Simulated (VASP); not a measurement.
# BaSc (Pm-3m) in VASP: a series of runs

The runs below take BaSc through single point, with LDA.

Program: VASP 6.6.1. These are calculated values, not measurements. Logs are shortened: lines on timing, memory, paths and dates and some standing lists are left out, and cuts for length are marked.

**1. The cell of the first run**

The structure is cubic, space group Pm-3m (No. 221). The conventional cell has a = 4.046 Å, b = 4.046 Å, c = 4.046 Å, α = 90.00°, β = 90.00°, γ = 90.00°. Ba (site symmetry m-3m) has 8 Sc at 3.50 Å and 6 Ba at 4.05 Å within 4.6 Å. Sc (site symmetry m-3m) has 8 Ba at 3.50 Å and 6 Sc at 4.05 Å within 4.6 Å.

**2. Single point, LDA**

File INCAR:

```
PREC     = Accurate       # precision mode
ENCUT    = 520            # plane-wave cutoff, eV
EDIFF    = 1E-7           # SCF threshold, eV
ISMEAR   = 0              # smearing method
SIGMA    = 0.1            # smearing width, eV
LREAL    = False          # projectors in reciprocal space
LASPH    = True           # aspherical terms in the spheres
NELM     = 80             # most SCF steps
ALGO     = Normal         # electronic algorithm
ISIF     = 2              # what is computed and relaxed
LWAVE    = False          # write WAVECAR
LCHARG   = False          # write CHGCAR
NBANDS   = 18             # bands
```

File KPOINTS:

```
Automatic mesh
0
Gamma
  8 8 8
```

File POSCAR:

```
BaSc
1.0
    4.0459425198      0.0000000000      0.0000000000
    0.0000000000      4.0459425198      0.0000000000
    0.0000000000      0.0000000000      4.0459425198
Ba Sc
1 1
Direct
    0.0000000000      0.0000000000      0.0000000000
    0.5000000000      0.5000000000      0.5000000000
```

Potentials or basis: VASP PAW LDA potentials, release 64 (Ba_sv, Sc_sv).

Launch:

```sh
cat potpaw_LDA.64/Ba_sv/POTCAR potpaw_LDA.64/Sc_sv/POTCAR > POTCAR
mpirun -np 1 vasp_std > vasp.out
```

OUTCAR:

```text
PREC = Accurate
   ENCUT = 520
   EDIFF = 1E-7
   ISMEAR = 0
   LREAL = False
   LASPH = True
   NELM = 80
   ISIF = 2

 ion  position               nearest neighbor table
   1  0.000  0.000  0.000-   2 3.50   2 3.50   2 3.50   2 3.50   2 3.50   2 3.50   2 3.50   2 3.50

   2  0.500  0.500  0.500-   1 3.50   1 3.50   1 3.50   1 3.50   1 3.50   1 3.50   1 3.50   1 3.50

  LATTYP: Found a simple cubic cell.
 ALAT       =     4.0459425198

  Lattice vectors:

 A1 = (   4.0459425198,   0.0000000000,   0.0000000000)
 A2 = (   0.0000000000,   4.0459425198,   0.0000000000)
 A3 = (   0.0000000000,   0.0000000000,   4.0459425198)

Analysis of symmetry for initial positions (statically):
=====================================================================
 Subroutine PRICEL returns:
 Original cell was already a primitive cell.

 Routine SETGRP: Setting up the symmetry group for a
 simple cubic supercell.

 Subroutine GETGRP returns: Found 48 space group operations
 (whereof 48 operations were pure point group operations)
 out of a pool of 48 trial point group operations.

The static configuration has the point symmetry O_h .

Analysis of symmetry for dynamics (positions and initial velocities):
=====================================================================
 Subroutine PRICEL returns:
 Original cell was already a primitive cell.

 Routine SETGRP: Setting up the symmetry group for a
 simple cubic supercell.

 Subroutine GETGRP returns: Found 48 space group operations
 (whereof 48 operations were pure point group operations)
 out of a pool of 48 trial point group operations.

The dynamic configuration has the point symmetry O_h .

 Subroutine INISYM returns: Found 48 space group operations
 (whereof 48 operations are pure point group operations),
 and found     1 'primitive' translations

----------------------------------------------------------------------------------------

                                     Primitive cell

  volume of cell :      66.2307

  direct lattice vectors                    reciprocal lattice vectors
     4.045942520  0.000000000  0.000000000     0.247161198  0.000000000  0.000000000
     0.000000000  4.045942520  0.000000000     0.000000000  0.247161198  0.000000000
     0.000000000  0.000000000  4.045942520     0.000000000  0.000000000  0.247161198

  length of vectors
     4.045942520  4.045942520  4.045942520     0.247161198  0.247161198  0.247161198

  position of ions in fractional coordinates (direct lattice)
     0.000000000  0.000000000  0.000000000
     0.500000000  0.500000000  0.500000000

  ion indices of the primitive-cell ions
   primitive index   ion index
                 1           1
                 2           2

----------------------------------------------------------------------------------------

 KPOINTS: Automatic mesh

Automatic generation of k-mesh.
 Grid dimensions read from file:
 generate k-points for:    8    8    8

 Generating k-lattice:

  Cartesian coordinates                     Fractional coordinates (reciprocal lattice)
     0.030895150  0.000000000  0.000000000     0.125000000  0.000000000  0.000000000
     0.000000000  0.030895150  0.000000000     0.000000000  0.125000000  0.000000000
     0.000000000  0.000000000  0.030895150     0.000000000  0.000000000  0.125000000

  Length of vectors
     0.030895150  0.030895150  0.030895150

  Shift w.r.t. Gamma in fractional coordinates (k-lattice)
     0.000000000  0.000000000  0.000000000

 Subroutine IBZKPT returns following result:
 ===========================================

 Found     35 irreducible k-points:

 Following reciprocal coordinates:
            Coordinates               Weight
  0.000000  0.000000  0.000000      1.000000
  0.125000  0.000000  0.000000      6.000000
  0.250000  0.000000  0.000000      6.000000
  0.375000  0.000000  0.000000      6.000000
  0.500000  0.000000  0.000000      3.000000
  0.125000  0.125000  0.000000     12.000000
[... 16 lines left out ...]
  0.375000  0.375000  0.125000     24.000000
  0.500000  0.375000  0.125000     24.000000
 [... further k-points ...]
   k-points           NKPTS =     35   k-points in BZ     NKDIM =     35   number of bands    NBANDS=     18
   number of dos      NEDOS =    301   number of ions     NIONS =      2
   total plane-waves  NPLWV =  27000
   dimension x,y,z NGX =    30 NGY =   30 NGZ =   30
   dimension x,y,z NGXF=    60 NGYF=   60 NGZF=   60
   ions per type =               1   1
   NGX,Y,Z   is equivalent  to a cutoff of  12.33, 12.33, 12.33 a.u.
   NGXF,Y,Z  is equivalent  to a cutoff of  24.65, 24.65, 24.65 a.u.
 SYSTEM =  unknown system
   PREC   = accura    normal or accurate (medium, high low for compatibility)
   ISTART =      0    job   : 0-new  1-cont  2-samecut
   ICHARG =      2    charge: 1-file 2-atom 10-const
   ISPIN  =      1    spin polarized calculation?
   LNONCOLLINEAR =      F non collinear calculations
   LSORBIT =      F    spin-orbit coupling
   LASPH  =      T    aspherical Exc in radial PAW
   ENCUT  =  520.0 eV  38.22 Ry    6.18 a.u.   7.52  7.52  7.52*2*pi/ulx,y,z
   NELM   =     80;   NELMIN=  2; NELMDL= -5     # of ELM steps
   EDIFF  = 0.1E-06   stopping-criterion for ELM
   LREAL  =      F    real-space projection
   EDIFFG = 0.1E-05   stopping-criterion for IOM
   NSW    =      0    number of steps for IOM
   IBRION =     -1    ionic relax: 0-MD 1-quasi-New 2-CG
   NFREE  =      0    steps in history (QN), initial steepest desc. (CG)
   ISIF   =      2    stress and relaxation
   ISYM   =      2    0-nonsym 1-usesym 2-fastsym
   POTIM  = 0.5000    time-step for ionic-motion
   TEBEG  =    0.0;   TEEND  =   0.0 temperature during run
   PSTRESS=    0.0 pullay stress
   NELECT =      21.0000    total number of electrons
   NUPDOWN=      -1.0000    fix difference up-down
   EMIN   =  10.00;   EMAX   =-10.00  energy-range for DOS
   EFERMI =   0.00;   METHOD = LEGACY
   ISMEAR =     0;   SIGMA  =   0.10  broadening in eV -4-tet -1-fermi 0-gaus
   EFERMI_NEDOS =   21; number of points for ismear=-14 and -15
   IALGO  =     38    algorithm
   IMIX   =      4    mixing-type and parameters
     AMIX     =   0.40;   BMIX     =  1.00
     AMIX_MAG =   1.60;   BMIX_MAG =  1.00
  volume/ion in A,a.u.               =      33.12       223.47
  Fermi-wavevector in a.u.,A,eV,Ry     =   1.116336  2.109569 16.955660  1.246206
  Thomas-Fermi vector in A             =   2.252949
   LORBIT       =      0    0 simple, 1 ext, 2 COOP (PROOUT), +10 PAW based schemes
   GGA     = CA    functional components
   LHFCALC =     F    Hartree Fock is set to
   AEXX    =    0.0000 exact exchange contribution
   IVDW    =     0    specifies the selected vdW correction
   LEPSILON=     F    determine dielectric tensor
   LRPA    =     F    only Hartree local field effects (RPA)
 non-spin polarized calculation
 Gauss-broadening in eV      SIGMA  =   0.10
  energy-cutoff  :      520.00
  volume of cell :       66.23
 maximum number of plane-waves:      1806
   NGX = 15   NGY = 15   NGZ = 15

 number of electron      21.0000002 magnetization

 Free energy of the ion-electron system (eV)
  ---------------------------------------------------
  ext. energy  EPLUGINS =         0.00000000
  ---------------------------------------------------
  free energy    TOTEN  =        -8.09573778 eV

  energy without entropy =       -8.07476354  energy(sigma->0) =       -8.08525066

 E-fermi :   3.0795     XC(G=0):  -9.5049

 val. band max:        3.0596043461   @ k =   0.5000   0.1250   0.1250
 cond. band min:       3.0887382697   @ k =   0.2500   0.2500   0.1250
 fundamental gap:      0.0291339236
 Fermi energy:         3.0794740090

 k-point     1 :       0.0000    0.0000    0.0000
  band No.  band energies     occupation
      1     -46.4253      2.00000
      2     -25.3855      2.00000
      3     -25.3855      2.00000
      4     -25.3855      2.00000
      5     -24.4587      2.00000
      6      -9.5004      2.00000
[... 10 lines left out ...]
     17       9.2602      0.00000
     18       9.2636      0.00000

 k-point     2 :       0.1250    0.0000    0.0000
  band No.  band energies     occupation
      1     -46.4252      2.00000
      2     -25.3932      2.00000
      3     -25.3851      2.00000
      4     -25.3851      2.00000
      5     -24.4461      2.00000
      6      -9.6217      2.00000
[... 10 lines left out ...]
     17       7.8702      0.00000
     18       7.8702      0.00000

 k-point     3 :       0.2500    0.0000    0.0000
  band No.  band energies     occupation
      1     -46.4247      2.00000
      2     -25.4112      2.00000
      3     -25.3842      2.00000
      4     -25.3842      2.00000
      5     -24.4160      2.00000
      6      -9.8963      2.00000
[... 10 lines left out ...]
     17       6.7120      0.00000
     18       6.7120      0.00000

 k-point     4 :       0.3750    0.0000    0.0000
  band No.  band energies     occupation
      1     -46.4243      2.00000
      2     -25.4286      2.00000
      3     -25.3833      2.00000
      4     -25.3833      2.00000
      5     -24.3864      2.00000
      6     -10.1495      2.00000
[... 10 lines left out ...]
     17       5.9064      0.00000
     18       5.9064      0.00000

 k-point     5 :       0.5000    0.0000    0.0000
  band No.  band energies     occupation
      1     -46.4241      2.00000
      2     -25.4356      2.00000
      3     -25.3829      2.00000
      4     -25.3829      2.00000
      5     -24.3743      2.00000
      6     -10.2492      2.00000
[... 10 lines left out ...]
     17       5.5955      0.00000
     18       5.5955      0.00000

 k-point     6 :       0.1250    0.1250    0.0000
  band No.  band energies     occupation
      1     -46.4250      2.00000
      2     -25.3957      2.00000
      3     -25.3887      2.00000
      4     -25.3847      2.00000
      5     -24.4350      2.00000
      6      -9.6280      2.00000
[... 10 lines left out ...]
     17       6.9539      0.00000
     18       7.3986      0.00000

 k-point     7 :       0.2500    0.1250    0.0000
  band No.  band energies     occupation
      1     -46.4246      2.00000
      2     -25.4100      2.00000
      3     -25.3887      2.00000
      4     -25.3839      2.00000
      5     -24.4086      2.00000
      6      -9.8818      2.00000
[... 10 lines left out ...]
     17       6.5146      0.00000
     18       6.6639      0.00000

 k-point     8 :       0.3750    0.1250    0.0000
  band No.  band energies     occupation
      1     -46.4241      2.00000
      2     -25.4252      2.00000
      3     -25.3872      2.00000
      4     -25.3830      2.00000
      5     -24.3824      2.00000
      6     -10.1288      2.00000
[... 10 lines left out ...]
     17       6.2325      0.00000
     18       6.2520      0.00000
[... 229 lines left out ...]
     17       5.6841      0.00000
     18       6.9194      0.00000

 k-point    20 :       0.2500    0.2500    0.1250
  band No.  band energies     occupation
      1     -46.4240      2.00000
      2     -25.4080      2.00000
      3     -25.3960      2.00000
      4     -25.3870      2.00000
      5     -24.3845      2.00000
      6      -9.8539      2.00000
[... 10 lines left out ...]
     17       6.3098      0.00000
     18       6.7475      0.00000

 k-point    21 :       0.3750    0.2500    0.1250
  band No.  band energies     occupation
      1     -46.4235      2.00000
      2     -25.4151      2.00000
      3     -25.3960      2.00000
      4     -25.3859      2.00000
      5     -24.3675      2.00000
      6     -10.0626      2.00000
[... 10 lines left out ...]
     17       6.1366      0.00000
     18       7.2950      0.00000

 k-point    22 :       0.5000    0.2500    0.1250
  band No.  band energies     occupation
      1     -46.4234      2.00000
      2     -25.4191      2.00000
      3     -25.3948      2.00000
      4     -25.3854      2.00000
      5     -24.3604      2.00000
      6     -10.1539      2.00000
[... 10 lines left out ...]
     17       5.9974      0.00000
     18       7.7680      0.00000

 k-point    23 :       0.3750    0.3750    0.1250
  band No.  band energies     occupation
      1     -46.4231      2.00000
      2     -25.4093      2.00000
      3     -25.4038      2.00000
      4     -25.3849      2.00000
      5     -24.3567      2.00000
      6     -10.0250      2.00000
[... 10 lines left out ...]
     17       6.6767      0.00000
     18       7.9707      0.00000

 k-point    24 :       0.5000    0.3750    0.1250
  band No.  band energies     occupation
      1     -46.4230      2.00000
      2     -25.4105      2.00000
      3     -25.4034      2.00000
      4     -25.3845      2.00000
      5     -24.3522      2.00000
      6     -10.1014      2.00000
[... 10 lines left out ...]
     17       6.7859      0.00000
     18       8.6052      0.00000

 [... further k-points ...]
[... 5 lines left out ...]
  --------------------------------------------------------------------------------------
  -------------------------------------------------------------------------------------
  Total        0.1594702      0.1594702      0.1594702      0.0000000     -0.0000000      0.0000000
  in kB        3.8577220      3.8577220      3.8577220      0.0000000     -0.0000000      0.0000000
  external PRESSURE =       3.8577220 kB  Pullay stress =       0.0000000 kB

 VOLUME and BASIS-vectors are now :
 -----------------------------------------------------------------------------
  energy-cutoff  :      520.00
  volume of cell :       66.23
      direct lattice vectors                 reciprocal lattice vectors
     4.045942520  0.000000000  0.000000000     0.247161198  0.000000000  0.000000000
     0.000000000  4.045942520  0.000000000     0.000000000  0.247161198  0.000000000
     0.000000000  0.000000000  4.045942520     0.000000000  0.000000000  0.247161198

 POSITION                                       TOTAL-FORCE (eV/Angst)
 -----------------------------------------------------------------------------------
      0.00000      0.00000      0.00000         0.000000      0.000000      0.000000
      2.02297      2.02297      2.02297         0.000000      0.000000      0.000000
 -----------------------------------------------------------------------------------
    total drift:                                0.000000      0.000000      0.000000

  FREE ENERGIE OF THE ION-ELECTRON SYSTEM (eV)
  ---------------------------------------------------
  free  energy   TOTEN  =        -8.0957377756 eV

  energy  without entropy=       -8.0747635400  energy(sigma->0) =       -8.08525066
```

Wall time 17 s (1 thread of Intel Xeon 6975P-C (Granite Rapids), shared host); peak memory 0.17 GiB.

Results:

```
Free energy            : -8.0957 eV
Pressure               : 0.4 GPa
Band gap on the k mesh : zero (an odd number of electrons rules out a gap without spin polarisation)
```

Caveat: spin-orbit coupling is left out, which moves the levels of the heavy elements.

(Part 1 of 2 ends here.)
